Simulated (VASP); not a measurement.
A convergence study with VASP on HfB2 (AlB2 type): one setting is varied, all else stays as given below, so the limit is that of these other settings.

```yaml
crystal:
  lattice:
    - [1.57000, -2.71932, 0.00000]
    - [1.57000, 2.71932, 0.00000]
    - [0.00000, 0.00000, 3.48000]
  atoms:
    - { symbol: Hf, position: [0.00000, 0.00000, 0.00000] }
    - { symbol: B, position: [0.33333, 0.66667, 0.50000] }
    - { symbol: B, position: [0.66667, 0.33333, 0.50000] }
```

These are PBE GGA, VASP's PBE PAW potentials (set 64) (plane waves; VASP 6.6.1) values and carry that method's errors. The tightest run used: 700 eV cut-off, 21×21×16 Γ-centred mesh, first-order Methfessel-Paxton smearing of 0.10 eV, potentials Hf_pv B.

| setting | E (eV/atom) | pressure (GPa) | irreducible k-points |
|---|---|---|---|
| 1×1×1 mesh | -6.1630 | 23.54 | 1 |
| 2×2×2 mesh | -8.6206 | 1.09 | 4 |
| 3×3×2 mesh | -8.8156 | 0.18 | 6 |
| 4×4×3 mesh | -8.7834 | 1.23 | 8 |
| 5×5×4 mesh | -8.7932 | 1.17 | 15 |
| 7×7×5 mesh | -8.7888 | 1.15 | 24 |

These are the cheaper rows. Estimate the results at 21×21×16 mesh, and how far the last row shown lies from them.

```json
[
 {"quantity": "E (eV/atom)", "tightest run": "-8.8012", "last row shown is off by": "0.0124"},
 {"quantity": "pressure (GPa)", "tightest run": "0.99", "last row shown is off by": "0.16"}
]
```

Left out are rungs that failed or repeat a setting and relaxations that didn't move; long series are thinned to 24 rows.

The compound is HfB2 in the AlB2 type structure. The cell was not relaxed at this level.
